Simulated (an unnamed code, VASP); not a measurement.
# Cross-check of GeSO between VASP and the unnamed code

Wanted: the spread between two codes on one cell, functional and k mesh. The cell is taken from a series of runs on this material, whose earlier steps may have relaxed, scaled, displaced or heated it; both programs get it as it stands.

Method: plane waves, with VASP 6.6.1 beside it; LDA, r2SCAN and LDA, spin-orbit coupling, in the unnamed code.

### 1. The structure

The cell holds 3 atoms: 1 Ge, 1 O and 1 S. Its edges and angles: a = 3.124 Å, b = 3.124 Å, c = 27.900 Å, α = 90.0°, β = 90.0°, γ = 120.0°. Vacuum lies along c.

Coordinates:

```
Ge O S
1.0
     3.12423    0.00000    0.00000
    -1.56211    2.70566    0.00000
     0.00000    0.00000   27.90000
Ge O S
1 1 1
Cartesian
  0.0000 0.0000 14.2081
  0.0000 1.8038 15.1143
  1.5621 0.9019 12.7857
```

### 2. VASP: single point, LDA

With cell and atoms fixed, the geometry can't cause a difference; cores, projectors, grids and the points listed under the comparison can.

Lines of VASP's logs that name or quote its potential files are left out.

File INCAR:

```
SYSTEM = GeSO
PREC = Accurate
ENCUT = 520
EDIFF = 1E-06
NELM = 120
ISMEAR = -1
SIGMA = 0.02
LREAL = .FALSE.
ALGO = Normal
GGA = PW92
NBANDS = 19
LORBIT = 11
LWAVE = .FALSE.
LCHARG = .FALSE.
ISIF = 2
LDIPOL = .TRUE.
IDIPOL = 3
DIPOL = 0.5 0.5 0.503
LVHAR = .TRUE.
LASPH = .TRUE.
GGA_COMPAT = .FALSE.
EFERMI = MIDGAP
NELMDL = -8
KPAR = 2
```

File POSCAR:

```
GeSO
1.0
    3.1242280959      0.0000000000      0.0000000000
   -1.5621140479      2.7056608982      0.0000000000
    0.0000000000      0.0000000000     27.9000000000
Ge O S
1 1 1
Direct
    0.0000000000      0.0000000000      0.5092491062
    0.3333333333      0.6666666667      0.5417298871
    0.6666666667      0.3333333333      0.4582701129
```

File KPOINTS:

```
Automatic mesh
0
Gamma
9 9 1
0 0 0
```

PAW data sets: Ge_d, O and S (LDA family, release 64).

Command:

```
$ mpirun -np 2 vasp_std
```

Numbers of over 12 decimals in the logs are rounded to 6 here.

Log:

```text
[banner, memory and clock lines left out]
running    2 mpi-ranks, on    1 nodes
 distrk:  each k-point on    1 cores,    2 groups
 distr:  one band on    1 cores,    1 groups

 POSCAR found type information on POSCAR GeO S
 POSCAR found :  3 types and       3 ions
|                                                                             |
|               ----> ADVICE to this user running VASP <----                  |
|                                                                             |
|     You enforced a specific xc type in the INCAR file but a different       |
|     [... a line on the potential file left out ...]
|     I HOPE YOU KNOW WHAT YOU ARE DOING!                                     |
|                                                                             |

 LDA part: xc-table for (Slater(with rela. corr.)+PW92), standard interpolation
 POSCAR, INCAR and KPOINTS ok, starting setup
 FFT: planning ... GRIDC
 FFT: planning ... GRID_SOFT
 FFT: planning ... GRID
 WAVECAR not read
 entering main loop
       N       E                     dE             d eps       ncg     rms          rms(c)
DAV:   1     0.235873806665E+03    0.23587E+03   -0.11728E+04   484   0.136E+03
DAV:   2     0.172824853037E+02   -0.21859E+03   -0.20982E+03   621   0.320E+02
DAV:   3    -0.179615022439E+02   -0.35244E+02   -0.35146E+02   622   0.137E+02
DAV:   4    -0.190219654069E+02   -0.10605E+01   -0.10594E+01   623   0.295E+01
DAV:   5    -0.190601779174E+02   -0.38213E-01   -0.38208E-01   735   0.523E+00
DAV:   6    -0.190606312805E+02   -0.45336E-03   -0.45335E-03   724   0.467E-01
DAV:   7    -0.190606471070E+02   -0.15826E-04   -0.15826E-04   731   0.745E-02
DAV:   8    -0.190606479062E+02   -0.79915E-06   -0.79923E-06   714   0.152E-02    0.112E+01
DAV:   9    -0.176576988585E+02    0.14029E+01   -0.83300E+00   628   0.354E+01    0.606E+00
DAV:  10    -0.174889483691E+02    0.16875E+00   -0.17965E+00   639   0.924E+00    0.411E+00
DAV:  11    -0.174601738996E+02    0.28774E-01   -0.46607E-01   607   0.433E+00    0.667E-01
DAV:  12    -0.174561399690E+02    0.40339E-02   -0.35544E-02   571   0.125E+00    0.454E-01
DAV:  13    -0.174552658802E+02    0.87409E-03   -0.50834E-03   629   0.525E-01    0.192E-01
DAV:  14    -0.174553110164E+02   -0.45136E-04   -0.67167E-04   604   0.186E-01    0.938E-02
[...]
DAV:  19    -0.174558289487E+02   -0.86944E-04   -0.11871E-05   471   0.143E-02    0.536E-03
DAV:  20    -0.174558440776E+02   -0.15129E-04   -0.53456E-07   533   0.561E-03    0.135E-03
DAV:  21    -0.174558651686E+02   -0.21091E-04   -0.14250E-06   484   0.837E-03    0.370E-03
DAV:  22    -0.174558686504E+02   -0.34819E-05   -0.92093E-08   527   0.236E-03    0.162E-03
DAV:  23    -0.174558736559E+02   -0.50055E-05   -0.14111E-07   441   0.232E-03    0.423E-04
DAV:  24    -0.174558752032E+02   -0.15473E-05   -0.27284E-08   500   0.163E-03    0.330E-04
DAV:  25    -0.174558766798E+02   -0.14766E-05   -0.28186E-08   471   0.826E-04    0.307E-04
DAV:  26    -0.174558772434E+02   -0.56363E-06   -0.90308E-09   481   0.500E-04
   1 F= -.17455877E+02 E0= -.17455877E+02  d E =-.174194E-06
```

OUTCAR, selected parts (step 2):

```text
ion  position               nearest neighbor table
   1  0.000  0.000  0.509-   2 2.02   2 2.02   2 2.02   3 2.30   3 2.30   3 2.30
   2  0.333  0.667  0.542-   1 2.02   1 2.02   1 2.02
   3  0.667  0.333  0.458-   1 2.30   1 2.30   1 2.30

  LATTYP: Found a hexagonal cell.
 ALAT       =     3.1242280959
 C/A-ratio  =     8.9302058440

 Subroutine GETGRP returns: Found  6 space group operations
 (whereof  6 operations were pure point group operations)

The static configuration has the point symmetry C_3v.

 Found     12 irreducible k-points:

   k-points           NKPTS =     12   k-points in BZ     NKDIM =     12   number of bands    NBANDS=     19

   dimension x,y,z NGX =    24 NGY =   24 NGZ =  210
   dimension x,y,z NGXF=    48 NGYF=   48 NGZF=  420

   ENCUT  =  520.0 eV  38.22 Ry    6.18 a.u.   5.81  5.81 51.88*2*pi/ulx,y,z

   NELECT =      26.0000    total number of electrons

 k-points in reciprocal lattice and weights: Automatic mesh
   0.00000000  0.00000000  0.00000000       0.012
   0.11111111  0.00000000  0.00000000       0.074
   0.22222222  0.00000000  0.00000000       0.074
   0.33333333  0.00000000  0.00000000       0.074
   0.44444444  0.00000000  0.00000000       0.074
   0.11111111  0.11111111  0.00000000       0.074
   0.22222222  0.11111111  0.00000000       0.148
   0.33333333  0.11111111  0.00000000       0.148
   0.44444444  0.11111111  0.00000000       0.074
   0.22222222  0.22222222  0.00000000       0.074
   0.33333333  0.22222222  0.00000000       0.148
   0.33333333  0.33333333  0.00000000       0.025

 dipolmoment           0.000000      0.000000      0.038937 electrons x Angstroem

 average (electrostatic) potential at core
       1 -84.8159       2 -80.8141       3 -95.5642

 E-fermi :  -3.7283

 k-point     1 :       0.0000    0.0000    0.0000
  band No.  band energies     occupation
    ...
      9      -7.6833      2.00000
     10      -7.6833      2.00000
     11      -6.4339      2.00000
     12      -3.9656      1.99999
     13      -3.9656      1.99999
     14      -3.5049      0.00003
     15       1.0931      0.00000
     16       1.4248      0.00000
     17       1.9508      0.00000
     18       2.1387      0.00000
    ...

 k-point     2 :       0.1111    0.0000    0.0000
  band No.  band energies     occupation
    ...
      9      -8.3173      2.00000
     10      -7.8610      2.00000
     11      -6.2945      2.00000
     12      -5.1383      2.00000
     13      -4.1630      2.00000
     14      -2.8908      0.00000
     15       0.9914      0.00000
     16       1.4815      0.00000
     17       2.1812      0.00000
     18       2.4723      0.00000
    ...

 k-point     3 :       0.2222    0.0000    0.0000
  band No.  band energies     occupation
    ...
      9      -9.1611      2.00000
     10      -8.2805      2.00000
     11      -6.9817      2.00000
     12      -6.1002      2.00000
     13      -4.5729      2.00000
     14      -2.0743      0.00000
     15       0.1893      0.00000
     16       2.0286      0.00000
     17       2.8883      0.00000
     18       3.1696      0.00000
    ...

  Total        0.1070712      0.1070712     -0.0172695      0.0000000      0.0000000      0.0000000
  in kB        0.7273829      0.7273829     -0.1173195      0.0000000      0.0000000      0.0000000
  external PRESSURE =       0.4458155 kB  Pullay stress =       0.0000000 kB

  energy-cutoff  :      520.00
  volume of cell :      235.84
      direct lattice vectors                 reciprocal lattice vectors
     3.124228096  0.000000000  0.000000000     0.320079063  0.184797733  0.000000000
    -1.562114048  2.705660898  0.000000000     0.000000000  0.369595466  0.000000000
     0.000000000  0.000000000 27.900000000     0.000000000  0.000000000  0.035842294

 POSITION                                       TOTAL-FORCE (eV/Angst)
 -----------------------------------------------------------------------------------
      0.00000      0.00000     14.20805        -0.000000      0.000000     -0.062365
     -0.00000      1.80377     15.11426         0.000000     -0.000000      0.047050
      1.56211      0.90189     12.78574        -0.000000      0.000000      0.015315
 -----------------------------------------------------------------------------------
    total drift:                               -0.000000     -0.000000     -0.001142

  FREE ENERGIE OF THE ION-ELECTRON SYSTEM (eV)
  ---------------------------------------------------
  free  energy   TOTEN  =       -17.4558772434 eV

  energy  without entropy=      -17.4558770692  energy(sigma->0) =      -17.45587716

 vacuum level on the upper side and lower side of the slab         2.536         1.702

 total charge
# of ion       s       p       d       tot
------------------------------------------
    1        0.995   1.104  10.275  12.374
    2        1.566   3.368   0.000   4.934
    3        1.368   2.407   0.000   3.775
--------------------------------------------------
tot          3.929   6.879  10.275  21.083

[... 3 further parts left out ...]
```

### 3. The unnamed code: single point, LDA

The unnamed code runs on its PAW soft_1 files.

The same cell, functional (in two slightly different forms), mesh and smearing now go to the unnamed code, which takes its cutoff from its data sets.

File input.yaml:

```yaml
crystal:
  lattice:
    - [3.1242280959, 0.0, 0.0]
    - [-1.5621140479, 2.7056608982, 0.0]
    - [0.0, 0.0, 27.9]
  atoms:
    - { symbol: Ge, position: [0.0, 0.0, 0.5092491062] }
    - { symbol: O, position: [0.3333333333, 0.6666666667, 0.5417298871] }
    - { symbol: S, position: [0.6666666667, 0.3333333333, 0.4582701129] }
  periodic: [true, true, false]
kpoints:
  mp_grid: { grid: [9, 9, 1] }
  band_path:
    path:
      - [0, 0, 0]
      - [0.5, 0, 0]
      - [0.3333333333333, 0.3333333333333, 0]
      - [0, 0, 0]
    npoints: 10
hamiltonian:
  xc: lda
  pseudopotentials: { kind: paw, paw: { folder: soft_1 }, xc_functional: pbe }
scf:
  occupations: { method: fermi_dirac, width: 0.02 }
  n_extra_bands: 5
output:
  eigenvalues: true
  forces: true
  stress: true
  write_density: true
  write_potential: true
  elf: true
  volumetric_format: npy
```

Command:

```
$ dft run input.yaml --threads 4 --pin off --max-ram 17510MiB --backend cpu --events-out ev --progress --plain --runs-dir out
```

Log:

```text
scf.n_extra_bands = 5 over 13 filled bands (N_el = 26.0): the run solves 18 bands
Engine: dft, aarch64-unknown-linux-gnu
Pseudopotentials: kind: paw
Pseudopotential: Ge, paw, valence charge 14, recommended cutoff 420 eV (normal), soft_1/Ge.paw
Pseudopotential: O, paw, valence charge 6, recommended cutoff 420 eV (normal), soft_1/O.paw
Pseudopotential: S, paw, valence charge 6, recommended cutoff 420 eV (normal), soft_1/S.paw
Functional definition: SPW92
  exchange = slater_x
  correlation = pw_c
Crystal: 3 atoms, lattice volume = 235.842 Å³
Basis set: ecut = 420 eV, 4569 PW (Γ)
Bands: 18, of which v1, the nominal top of the filled ones, is band 13 counted from 1 (12 counted from 0)
Symmetry: 6 space group operations
Space group: P3m1 (ITA 156), of the structure as read, at distance tolerance 6.2e-5 Å
k-points: 12 of 81 (time reversal used)
Non-local potential: Ge, projectors of the file, l = 0: 2, l = 1: 2, l = 2: 3, l = 3: 1
Non-local potential: O, projectors of the file, l = 0: 2, l = 1: 2, l = 2: 1
Non-local potential: S, projectors of the file, l = 0: 2, l = 1: 2, l = 2: 1
PAW form: soft (Blöchl's): semilocal exchange-correlation on the pseudo side does not see the compensation charge
PAW frozen core: Ge, regenerated for the run's functional, and the local potential with it (the file was generated under x = pbe(κ = 0.804, μ = 0.219515), c = pbe(β = 0.066725))
PAW frozen core: O, regenerated for the run's functional, and the local potential with it (the file was generated under x = pbe(κ = 0.804, μ = 0.219515), c = pbe(β = 0.066725))
PAW frozen core: S, regenerated for the run's functional, and the local potential with it (the file was generated under x = pbe(κ = 0.804, μ = 0.219515), c = pbe(β = 0.066725))
PAW one-centre angular grid: Ge, 590 points (default); XC on 64 Gauss nodes
PAW one-centre angular grid: O, 110 points (default); XC on 64 Gauss nodes
PAW one-centre angular grid: S, 110 points (default); XC on 64 Gauss nodes
Initial density: superposition of atomic densities (neutral atoms: chi_scale 0, normalization atom)
Initial wavefunctions: pseudopotential atomic-orbital guess
Functional: x = slater, c = lda
SCF iter   1: F=—  HF=-5641.167676 eV  |F-HF|=—  |Δ(HF+E_count)|=         —  Δρ=4.60e-2  dr2=5.11e0  ethr=3.10e-3  ⟨swp⟩=15.8  Hψ=2223  notcnv=0
preconditioner: auto → none  [insulator: Δε(μ)=1.014 eV  Ē_g=19.723 eV  σ=0.020 eV  W_gap=1.00  n_scr=16 (ndim 8)  ℏωp=12.3 eV  f_vac=0.783  D(μ)=0.00/eV (n_scr^D=0)  ε∞_Penn≈1.4]
SCF iter   2: F=—  HF=-5641.366802 eV  |F-HF|=—  |Δ(HF+E_count)|=   1.99e-1  Δρ=5.37e-2  dr2=1.22e1  ethr=3.10e-3  ⟨swp⟩=6.0  Hψ=795  notcnv=0  defer=11  recentre
SCF iter   3: F=—  HF=-5640.269176 eV  |F-HF|=—  |Δ(HF+E_count)|=    1.10e0  Δρ=2.26e-2  dr2=3.03e0  ethr=3.10e-3  ⟨swp⟩=5.6  Hψ=677  notcnv=0  defer=12
SCF iter   4: F=—  HF=-5639.852443 eV  |F-HF|=—  |Δ(HF+E_count)|=   4.17e-1  Δρ=9.54e-3  dr2=9.28e-2  ethr=3.10e-3  ⟨swp⟩=4.2  Hψ=470  notcnv=0  defer=9
SCF iter   5: F=—  HF=-5639.841278 eV  |F-HF|=—  |Δ(HF+E_count)|=   1.12e-2  Δρ=3.71e-3  dr2=2.94e-2  ethr=3.57e-4  ⟨swp⟩=3.8  Hψ=584  notcnv=0  defer=11
SCF iter   6: F=—  HF=-5639.836247 eV  |F-HF|=—  |Δ(HF+E_count)|=   5.03e-3  Δρ=5.54e-4  dr2=4.67e-4  ethr=1.13e-4  ⟨swp⟩=3.9  Hψ=417  notcnv=0  defer=11
SCF iter   7: F=—  HF=-5639.836217 eV  |F-HF|=—  |Δ(HF+E_count)|=   2.96e-5  Δρ=1.38e-4  dr2=4.13e-5  ethr=1.80e-6  ⟨swp⟩=3.5  Hψ=495  notcnv=0  defer=11
SCF iter   8: F=—  HF=-5639.836219 eV  |F-HF|=—  |Δ(HF+E_count)|=   1.50e-6  Δρ=9.73e-5  dr2=2.22e-5  ethr=1.59e-7  ⟨swp⟩=2.8  Hψ=409  notcnv=0  defer=11
SCF iter   9: F=—  HF=-5639.836212 eV  |F-HF|=—  |Δ(HF+E_count)|=   6.42e-6  Δρ=2.32e-5  dr2=1.54e-6  ethr=8.53e-8  ⟨swp⟩=2.7  Hψ=412  notcnv=0  defer=11
SCF iter  10: F=-5639.836212 eV  HF=-5639.836212 eV  |F-HF|=3.06e-8  |Δ(HF+E_count)|=   4.60e-7  Δρ=4.63e-6  dr2=3.55e-8  ethr=3.85e-10  ⟨swp⟩=26.3  Hψ=2715  notcnv=0
SCF 1 converged in 10 iterations: F = -5639.836212 eV  dr2 = 3.55e-8
  greatest PAW one-centre occupation: 0.999 electrons in one spin orbital (limit 2), on the Ge atom at site 0 (counted from 0), in its partial waves of l = 2
NSCF: frozen V_eff on 31 k-points
WARN: The output density's exchange-correlation potential varies sharply where the density is thin. Do not read a vacuum level from v_tot or v_xc, or from such a field of the output density. On a cell that repeats whose density bears no net charge and no dipole along the vacuum's axis use v_es (v_loc + v_h of the components); under efield.dipole_correction with no amplitude use v_es + v_field, which holds any externa [...]
SCF converged after 10 iterations
Free energy (F): -5639.836212 eV
Harris-Foulkes:  -5639.836212 eV  (|F-HF|=3.06e-8)
Internal energy: -5639.836212 eV  (E = F + TS)
E sigma→0 (E₀):  -5639.836212 eV
Entropy (-TS):   -0.000000 eV (-0.000 meV/atom)
Fermi energy:    -5.847239 eV
--- Per-component energies (eV) ---
  E_band       = -530.392695
  E_kinetic    = 368.489332
  E_local      = -45205.200720  (includes V_loc(G=0)·N_el)
  E_nonlocal   = 317.076665
  E_hartree    = 22294.386411
  E_xc         = -229.191280
  E_vxc        = -238.339221  (∫ρ·V_xc dr)
  E_paw        = -2669.542595  (= ΣΔE_a)
  E_vpaw       = -361.186931  (= ΣTr[D̂ρ^β])
  E_aug_tail   = 0.000781  (compensation charges beyond the density's cutoff)
  E_ewald      = 19481.986748
  E_core_change = 2.158446  (= ΣΔE_core)
  E_smearing   = -0.000000  (= −TS)
  E_closure    = -0.000000  (closes the sum)
  Σ components = -5639.836212   (vs F -5639.836212, Δ=0.00e0)
--- Forces (eV/Å), atoms counted from 1 ---
  atom   1  Ge     0.00000000     0.00000000     0.00005315
  atom   2  O     -0.00000000    -0.00000000    -0.00022175
  atom   3  S      0.00000000     0.00000000     0.00007343
  max |Σ_I F_I| component: 9.52e-5 eV/Å
--- 2D stress c σ (N/m, compression-positive) ---
        0.025282       0.000000       0.000000
        0.000000       0.025282       0.000000
        0.000000       0.000000       0.000000
  P = ½ c Tr σ = 0.0253 N/m
--- Band table (eV; the first three rows and the last of 12) ---
  k-point 0: bands = [... 9 lower, -9.7955, -8.5523, -6.0859, -6.0859, -5.6224, -1.0449 (-1.0453°), -0.7130, 0.0028, ... 1 higher]
  k-point 1: bands = [... 9 lower, -9.9732, -8.4146, -7.2624, -6.2831, -5.0075, -1.1474 (-1.1474°), -0.6330 (-0.6353°), 0.3030, ... 1 higher]
  k-point 2: bands = [... 9 lower, -10.3926, -9.1037, -8.2200, -6.6924, -4.1944, -1.9423, -0.0937 (-0.0943°), 0.9235, ... 1 higher]
  k-point 11: bands = [... 9 lower, -11.8598, -11.4340, -8.4844, -7.8347, -3.7753, -0.6154, 0.6896, 1.5596, ... 1 higher]
  ° read free of the cell's end (the report's vacuum.weakly_bound_levels)
```

Wall time 4 s (4 threads of Arm Neoverse V1, shared host); peak memory 0.46 GiB.

### 4. Side by side

Known differences besides the potentials themselves: the unnamed code cuts the interaction across the vacuum, VASP repeats the sheet with a dipole correction (LDIPOL); the cutoff is 420 eV in the unnamed code and 520 eV in VASP; VASP's log shows a relativistic correction to its local exchange, the unnamed code's none. Total energies have different zeros and are not compared.

Compared:

```tsv
quantity	unnamed code	VASP	difference
gap on the k mesh (eV)	0.464	0.461	+0.003
```

Forces (eV/Å; atoms numbered as in POSCAR):

```tsv
atom	unnamed code x, y, z	VASP x, y, z
Ge1	0.000, 0.000, 0.000	0.000, 0.000, -0.062
O2	0.000, 0.000, 0.000	0.000, 0.000, 0.047
S3	0.000, 0.000, 0.000	0.000, 0.000, 0.015
```

The forces differ by 27 meV/Å r.m.s., where the r.m.s. force is 0.000 eV/Å in the unnamed code and 0.027 eV/Å in VASP: the atoms lie near their places of rest in the unnamed code, so a percentage would say little (all taken over all components). A gap on the mesh is an upper bound, since the band edges may lie between its points. Where the cell holds vacuum, a pressure given here is an average over it and none of the material.

### 5. VASP: single point, r2SCAN

With cell and atoms fixed, the geometry can't cause a difference; cores, projectors, grids and the points listed under the comparison can.

File INCAR:

```
SYSTEM = GeSO
PREC = Accurate
ENCUT = 580
EDIFF = 1E-06
NELM = 300
ISMEAR = 0
SIGMA = 0.01
LREAL = .FALSE.
ALGO = Normal
METAGGA = R2SCAN
LASPH = .TRUE.
NBANDS = 19
LORBIT = 11
LWAVE = .FALSE.
LCHARG = .FALSE.
ISIF = 2
LDIPOL = .TRUE.
IDIPOL = 3
DIPOL = 0.5 0.5 0.503
LVHAR = .TRUE.
GGA_COMPAT = .FALSE.
EFERMI = MIDGAP
NELMDL = -8
LMIXTAU = .TRUE.
KPAR = 2
AMIX = 0.1
BMIX = 1E-04
```

POSCAR is that of step 2.

KPOINTS is that of step 2.

Potentials, in the order of the species: Ge_d, O and S (PBE family, release 64).

Command:

```
$ mpirun -np 2 vasp_std
```

Log:

```text
[banner, memory and clock lines left out]
running    2 mpi-ranks, on    1 nodes
[...]
[... a notice as in an earlier step ...]

 LDA part: xc-table for (None), standard interpolation
 POSCAR, INCAR and KPOINTS ok, starting setup
[...]
entering main loop
       N       E                     dE             d eps       ncg     rms          rms(c)
DAV:   1     0.231978543271E+03    0.23198E+03   -0.12396E+04   498   0.150E+03
DAV:   2     0.107671572857E+01   -0.23090E+03   -0.22113E+03   623   0.346E+02
DAV:   3    -0.350846912587E+02   -0.36161E+02   -0.36071E+02   614   0.143E+02
DAV:   4    -0.361739273373E+02   -0.10892E+01   -0.10882E+01   671   0.314E+01
[...]
DAV:  24    -0.297755917022E+02   -0.11592E-04   -0.47684E-06   483   0.263E-02    0.280E-03
DAV:  25    -0.297756077742E+02   -0.16072E-04   -0.57697E-06   470   0.258E-02    0.131E-03
DAV:  26    -0.297756083937E+02   -0.61948E-06   -0.16316E-06   423   0.140E-02
   1 F= -.29775608E+02 E0= -.29775608E+02  d E =0.000000E+00
```

Parts of OUTCAR (step 5):

```text
  Total        1.1129541      1.1129541      0.2266730      0.0000000     -0.0000000     -0.0000000
  in kB        7.5607963      7.5607963      1.5398914      0.0000000     -0.0000000     -0.0000000
  external PRESSURE =       5.5538280 kB  Pullay stress =       0.0000000 kB

 POSITION                                       TOTAL-FORCE (eV/Angst)
 -----------------------------------------------------------------------------------
      0.00000      0.00000     14.20805        -0.000000     -0.000000     -0.122402
     -0.00000      1.80377     15.11426        -0.000000      0.000000      0.192773
      1.56211      0.90189     12.78574         0.000000     -0.000000     -0.070371
 -----------------------------------------------------------------------------------
    total drift:                               -0.000000      0.000000      0.011858

  FREE ENERGIE OF THE ION-ELECTRON SYSTEM (eV)
  ---------------------------------------------------
  free  energy   TOTEN  =       -29.7756083937 eV

  energy  without entropy=      -29.7756083937  energy(sigma->0) =      -29.77560839

[... 1 part as in an earlier step ...]

[... 2 further parts left out ...]
[key lines of the parts left out:]
E-fermi :  -3.4908
```

(Continued in part 2 of 2.)

[Lines on the potential files, build, host, timing and source positions are cut from VASP's logs without a mark.]

[Logs are printed without paths, hosts, clocks, repeated set-up lines and the standing remarks that a program may print on its own settings, such as how far it seeks lower states.]

[Hosts, paths, dates, database ids (printed as entryN), source tags and the programs' standing remarks are cut or masked in the printed files.]

[VASP runs that did not converge can be left out without a line of their own.]
